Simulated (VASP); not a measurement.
Calculation: PBE GGA, VASP's PBE PAW potentials (set 64) (plane waves; VASP 6.6.1).

Input for VASP

**INCAR**
```
! general
SYSTEM     = NaZn35O36
PREC       = Normal
ENCUT      = 400   ! plane-wave cut-off (eV)
LREAL      = Auto
LASPH      = .TRUE.   ! aspherical one-centre terms
ISYM       = 0
NELECT     = 641.0

! electronic loop
EDIFF      = 1E-6
NELM       = 100   ! most electronic steps
NELMIN     = 4
ALGO       = Fast   ! Davidson, then RMM-DIIS
LMAXMIX    = 4

! smearing
ISMEAR     = 0
SIGMA      = 0.05   ! width (eV)

! functional
GGA        = PE

! spin
ISPIN      = 2   ! spin-polarised
MAGMOM     = 72*0.0139
NUPDOWN    = 1

! output
LWAVE      = .TRUE.
LCHARG     = .FALSE.
LORBIT     = 11   ! lm-projected

! other
LHYPERFINE = .TRUE.
```

### POSCAR
```
NaZn35O36
1
    4.9323206951    -8.5430314022     0.0000000000
    4.9323206951     8.5430314022     0.0000000000
    0.0000000000     0.0000000000    10.5847754187
Zn O Na
35 36 1
Direct
  0.2222126968   0.1111923390   0.2509286234
  0.1103849713   0.2208168823   0.0002386910
  0.2223513359   0.1113001122   0.7502697500
  0.1097334326   0.2222316678   0.5000318295
  0.2202662267   0.4434730184   0.2490923170
  0.1103189610   0.5561978533   0.0002067203
  0.2221260767   0.4444560719   0.7526599415
  0.1097443987   0.5541190632   0.5000401832
  0.2223191480   0.7776453819   0.2509392862
  0.1111441949   0.8888708680   0.0012674187
  0.2224708472   0.7777506561   0.7503151141
  0.1111311385   0.8887871244   0.5010046258
  0.5553268572   0.1109843221   0.2508632693
  0.4438459039   0.2209487956   0.0003865874
  0.5561360269   0.1114147298   0.7504096616
  0.4457015197   0.2223972213   0.5001488895
  0.5561730136   0.4435349018   0.2494096265
  0.4445008469   0.5556471601   0.9983267358
  0.5555603143   0.4444541041   0.7526303280
  0.5563973021   0.7792731666   0.2494484829
  0.4439012280   0.8896126453   0.0005491291
  0.5556956995   0.7778946924   0.7526437867
  0.4458163548   0.8899020715   0.5001921605
  0.8889442487   0.1109445154   0.2509051277
  0.7777730045   0.2222476866   0.0010560931
  0.8887303749   0.1114607705   0.7502792429
  0.7777039374   0.2221398150   0.4987882182
  0.8889493006   0.4446965742   0.2508671960
  0.7790457767   0.5561375443   0.0004384247
  0.8886286663   0.4439314870   0.7502178226
  0.7770882115   0.5541785635   0.5001326975
  0.8887997452   0.7777267757   0.2509445455
  0.7791376220   0.8896199867   0.0004675020
  0.8888057979   0.7776584850   0.7504838799
  0.7772200524   0.8895875610   0.5002922930
  0.2221228718   0.1110402713   0.4413601329
  0.1101994014   0.2199924335   0.1889612957
  0.2218938111   0.1103443132   0.9396238229
  0.1110059238   0.2222011339   0.6903365724
  0.1986732171   0.4326659204   0.4328244500
  0.1102075083   0.5568515337   0.1889113927
  0.2197777786   0.4432009066   0.9435449282
  0.1109370344   0.5555302670   0.6903735512
  0.2222513377   0.7776941264   0.4413943153
  0.1111266360   0.8888441276   0.1909920360
  0.2219891391   0.7781887888   0.9396703545
  0.1111368320   0.8888671197   0.6904280418
  0.5554424408   0.1110254815   0.4401137633
  0.4430295016   0.2200925962   0.1890962794
  0.5561533147   0.1114049984   0.9396455382
  0.4445892682   0.2221447341   0.6904686065
  0.5664492685   0.4329455594   0.4331440161
  0.4441925451   0.5554385141   0.1905899383
  0.5567297375   0.4432562682   0.9435191694
  0.4444377490   0.5556222869   0.7123251984
  0.5668168702   0.8002177830   0.4332300433
  0.4431941163   0.8896032836   0.1891881188
  0.5568790522   0.7802628751   0.9435191906
  0.4446889437   0.8891658491   0.6904784857
  0.8885365434   0.1107375670   0.4401516545
  0.7777680605   0.2222498476   0.1905596436
  0.8885680565   0.1113978787   0.9395277452
  0.7777900752   0.2222277198   0.6892214895
  0.8885253848   0.4443904545   0.4400770130
  0.7796936592   0.5568847756   0.1891334939
  0.8885190889   0.4438252686   0.9394873381
  0.7778333995   0.5555351960   0.6904542526
  0.8888661721   0.7777161035   0.4414086558
  0.7798207650   0.8896149276   0.1891358046
  0.8896339644   0.7781210305   0.9397753806
  0.7779416755   0.8890654598   0.6905408845
  0.4434656221   0.5550019851   0.5005632017
```

### KPOINTS
```
K-points
0
Gamma
  1 1 1
```

POTCAR, in this order: Zn O Na_pv (PBE.64 set). Program: vasp_gam. Read from the step before: WAVECAR.

The resulting files:

OSZICAR:
```
       N       E                     dE             d eps       ncg     rms          rms(c)
DAV:   1    -0.320703217827E+03   -0.32070E+03   -0.36090E-05  2112   0.171E-01    0.549E-02
RMM:   2    -0.320703248490E+03   -0.30663E-04   -0.20113E-04  1821   0.307E-02    0.857E-02
RMM:   3    -0.320703165265E+03    0.83225E-04   -0.70487E-05  1757   0.201E-02    0.156E-02
RMM:   4    -0.320703163666E+03    0.15987E-05   -0.12433E-05  1619   0.602E-03    0.336E-03
RMM:   5    -0.320703163435E+03    0.23103E-06   -0.39449E-06  1402   0.330E-03
   1 F= -.32070316E+03 E0= -.32067645E+03  d E =-.534234E-01  mag=     1.0000
```

**OUTCAR**
```
------------------------ aborting loop because EDIFF is reached ----------------------------------------
  FORCE on cell =-STRESS in cart. coord.  units (eV):
  Direction    XX          YY          ZZ          XY          YZ          ZX
  --------------------------------------------------------------------------------------
  Total      -35.9207739    -35.4126264    -37.5059772     -0.0104527     -0.0031234      0.0094372
  in kB      -64.5180622    -63.6053678    -67.3652793     -0.0187743     -0.0056101      0.0169503
  external PRESSURE =     -65.1629031 kB  Pullay stress =       0.0000000 kB
  volume of cell :      892.02
      direct lattice vectors                 reciprocal lattice vectors
     4.932320695 -8.543031402  0.000000000     0.101372159 -0.058527234  0.000000000
     4.932320695  8.543031402  0.000000000     0.101372159  0.058527234  0.000000000
     0.000000000  0.000000000 10.584775419     0.000000000  0.000000000  0.094475316
 POSITION                                       TOTAL-FORCE (eV/Angst)
 -----------------------------------------------------------------------------------
      1.64446     -0.94845      2.65602         0.006579      0.003134      0.008578
      1.63359      0.94342      0.00253         0.004580      0.001960      0.002274
      1.64568     -0.94871      7.94144         0.007563      0.004263     -0.011407
      1.63736      0.96108      5.29272         0.011263      0.000876      0.004437
      3.27377      1.90686      2.63659         0.002972     -0.003253      0.010626
      3.28747      3.80916      0.00219         0.001155     -0.005948      0.000729
      3.28780      1.89937      7.96674         0.002671     -0.002388      0.004284
      3.27439      3.79631      5.29281         0.002789     -0.005810      0.006565
      4.93215      4.74417      2.65614        -0.001238     -0.006560      0.007106
      4.93239      6.64414      0.01342         0.002176     -0.000001     -0.000222
      4.93341      4.74377      7.94192         0.000108     -0.007621     -0.010819
      4.93192      6.64354      5.30302        -0.001474      0.005857     -0.008316
      3.28646     -3.79603      2.65533        -0.006079      0.006545      0.008384
      3.27898     -1.90422      0.00409         0.002428      0.004077      0.001802
      3.29257     -3.79927      7.94292        -0.004767      0.002401     -0.013825
      3.29528     -1.90770      5.29396         0.001486      0.006984      0.007257
      4.93088     -0.96227      2.63994         0.000468      0.003826      0.007826
      4.93305      0.94953     10.56706        -0.007916      0.000765      0.003370
      4.93239     -0.94918      7.96642        -0.000022      0.002037      0.003568
      6.58796      1.90404      2.64036        -0.005356     -0.000899      0.014125
      6.57732      3.80773      0.00581        -0.001536     -0.007054     -0.003727
      6.57770      1.89825      7.96657        -0.001917     -0.002093      0.005830
      6.58819      3.79384      5.29442        -0.001934     -0.011957      0.002373
      4.93177     -6.64648      2.65577         0.000782     -0.006217      0.003617
      4.93242     -4.74587      0.01118         0.000705     -0.003070     -0.009545
      4.93326     -6.64024      7.94154        -0.003804     -0.006358     -0.012375
      4.93155     -4.74620      5.27956        -0.000281      0.004212     -0.013489
      6.57797     -3.79526      2.65537         0.006886      0.005780      0.004871
      6.58555     -1.90431      0.00464        -0.006461      0.003801      0.001094
      6.57261     -3.79906      7.94089         0.003302      0.005891     -0.012729
      6.56623     -1.90432      5.29379        -0.010704      0.004174      0.004679
      8.21984     -0.94890      2.65619        -0.007699      0.003370      0.012656
      8.23085      0.94385      0.00495        -0.003196      0.003144     -0.001756
      8.21954     -0.94953      7.94370        -0.006546      0.006720     -0.013222
      8.22123      0.95996      5.29548        -0.002581     -0.001180      0.007608
      1.64327     -0.94898      4.67170         0.000308      0.000278      0.000702
      1.62861      0.93797      2.00011         0.003061      0.004842     -0.000308
      1.63870     -0.95297      9.94571         0.007100      0.006659     -0.001621
      1.64348      0.94994      7.30706         0.008046      0.004852     -0.000354
      3.11397      1.99901      4.58135         0.005518     -0.007798     -0.007645
      3.29015      3.81569      1.99958         0.002060     -0.005509      0.001865
      3.27002      1.90871      9.98721         0.008295     -0.005786     -0.001393
      3.28723      3.79817      7.30745        -0.000538     -0.009598     -0.001806
      4.93205      4.74517      4.67206        -0.000948     -0.001978     -0.002948
      4.93218      6.64406      2.02161        -0.000472      0.000064      0.007843
      4.93320      4.75163      9.94620        -0.001173     -0.009500     -0.001628
      4.93234      6.64417      7.30803         0.002032     -0.000610     -0.001572
      3.28723     -3.79667      4.65851        -0.002137     -0.002000      0.004501
      3.27073     -1.90456      2.00154         0.005362      0.002320     -0.002970
      3.29261     -3.79950      9.94594        -0.009495      0.005825     -0.004861
      3.28855     -1.90035      7.30846         0.007675      0.008006     -0.003230
      4.92934     -1.14053      4.58473         0.012852     -0.001083     -0.006673
      4.93050      0.95038      2.01735         0.004493     -0.001449     -0.002667
      4.93225     -0.96941      9.98694         0.000557      0.011155      0.002439
      4.93262      0.94985      7.53980        -0.004437      0.001593      0.002953
      6.74265      1.99395      4.58564        -0.011267      0.006025     -0.012160
      6.57378      3.81369      2.00251        -0.002181     -0.008779     -0.000679
      6.59521      1.90838      9.98694        -0.009910     -0.003985      0.005019
      6.57900      3.79718      7.30856        -0.003940     -0.007523     -0.003292
      4.92874     -6.64476      4.65891         0.006535     -0.001351      0.002394
      4.93241     -4.74581      2.01703        -0.001249     -0.000750      0.011932
      4.93215     -6.63939      9.94469        -0.000044     -0.012859     -0.005254
      4.93241     -4.74619      7.29525         0.000684      0.000846     -0.015017
      6.57437     -3.79426      4.65812         0.005024     -0.002952      0.009202
      6.59243     -1.90346      2.00194        -0.006766      0.001479     -0.001398
      6.57155     -3.79903      9.94426         0.009771      0.007076     -0.005248
      6.57660     -1.89910      7.30830        -0.010862      0.002453     -0.003337
      8.22012     -0.94956      4.67221        -0.002859      0.000897     -0.002511
      8.23419      0.93797      2.00196        -0.005019      0.005586     -0.001816
      8.22590     -0.95266      9.94731        -0.006801      0.004641     -0.000235
      8.22221      0.94933      7.30922        -0.006176      0.002675     -0.001920
      4.92476      0.95286      5.29835         0.012499     -0.003173      0.021469
 -----------------------------------------------------------------------------------
    total drift:                               -0.003709     -0.004649      0.139409
  FREE ENERGIE OF THE ION-ELECTRON SYSTEM (eV)
  ---------------------------------------------------
  free  energy   TOTEN  =      -320.7031634353 eV

  energy  without entropy=     -320.6497400771  energy(sigma->0) =     -320.67645176

 total charge

# of ion       s       p       d       tot
------------------------------------------
    1        0.438   0.453   9.877  10.768
    2        0.440   0.458   9.879  10.778
    3        0.438   0.452   9.878  10.768
    4        0.447   0.472   9.874  10.794
    5        0.442   0.460   9.874  10.776
    6        0.440   0.458   9.879  10.778
    7        0.443   0.462   9.875  10.780
    8        0.447   0.472   9.874  10.793
    9        0.438   0.452   9.877  10.767
   10        0.438   0.452   9.879  10.769
   11        0.438   0.452   9.878  10.768
   12        0.440   0.454   9.876  10.769
...
```
(Selected blocks of OUTCAR.)

**OUTCAR**
```
 val. band max:        0.7822908712   @ k =   0.0000   0.0000   0.0000

 cond. band min:       0.8232215117   @ k =   0.0000   0.0000   0.0000


 Fermi energy:         0.7837712736

 spin component 1

 k-point     1 :       0.0000    0.0000    0.0000
  band No.  band energies     occupation
      1     -19.8990      1.00000
      2     -19.8987      1.00000
      3     -19.8887      1.00000
      4     -16.9907      1.00000
      5     -16.6835      1.00000
      6     -16.6719      1.00000
      7     -16.5966      1.00000
      8     -16.5902      1.00000
      9     -16.5895      1.00000
     10     -16.5426      1.00000
     11     -16.5422      1.00000
     12     -16.4771      1.00000
     13     -16.4138      1.00000
     14     -16.4135      1.00000
     15     -16.4125      1.00000
     16     -16.3957      1.00000
     17     -16.3807      1.00000
     18     -16.3799      1.00000
     19     -16.3749      1.00000
     20     -16.3741      1.00000
     21     -16.3567      1.00000
     22     -16.3483      1.00000
     23     -16.3473      1.00000
     24     -16.3082      1.00000
     25     -16.2509      1.00000
     26     -16.2364      1.00000
     27     -16.2360      1.00000
     28     -16.2318      1.00000
     29     -16.2203      1.00000
     30     -16.2178      1.00000
     31     -16.2142      1.00000
     32     -16.2109      1.00000
     33     -16.2105      1.00000
     34     -16.2033      1.00000
     35     -16.2026      1.00000
     36     -15.8869      1.00000
     37     -15.8305      1.00000
     38     -15.8297      1.00000
     39     -15.7675      1.00000
     40      -5.0893      1.00000
     41      -5.0800      1.00000
     42      -5.0794      1.00000
     43      -5.0757      1.00000
     44      -5.0653      1.00000
     45      -5.0651      1.00000
     46      -5.0559      1.00000
     47      -5.0556      1.00000
     48      -5.0378      1.00000
     49      -5.0317      1.00000
...
```

At this cut-off the stress carries a Pulay error, which pulls relaxed volumes low. The cell is charged, with a uniform compensating background.  The supercell is sampled at Γ alone, which is coarse: total energies, pressure and levels can be off, energies of defects by several tenths of an eV.

The cell is a supercell with a defect, built from ZnO (wurtzite): Na_Zn, charge +2. Na on a Zn site is an acceptor, so at this charge the valence band holds several holes. The levels printed as "val. band max" and "cond. band min" both lie at the top of the valence band, and their small spacing isn't the band gap of ZnO. The total moment was held at 1 μB.
